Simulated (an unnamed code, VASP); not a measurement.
Two plane-wave programs on NaRh

```xyz
2
Lattice="3.2166 0.0000 0.0000 0.0000 3.2166 0.0000 0.0000 0.0000 3.2166" Properties=species:S:1:pos:R:3 pbc="T T T"
Rh    1.6083    1.6083    1.6083
Na    0.0000    0.0000    0.0000
```

Alike in both runs: task single point; functional PBE; k mesh 10 × 10 × 10; occupations fermi-dirac, width 0.056 eV; no spin polarisation.

```csv
,VASP,unnamed code
version,VASP 6.6.1,unnamed code
potentials or method,"VASP PAW PBE potentials, release 64 (Rh_pv, Na_pv)",PAW plane waves
plane-wave cutoff (eV),520,420
valence electrons in the cell,22,26
```

VASP gave:

```
pressure (GPa) : 2.9
```

**Question.** What did the unnamed code give for the same quantities?

**Answer.** Pressure (GPa): 2.7.

The two sets of potentials don't hold the same shells in valence.
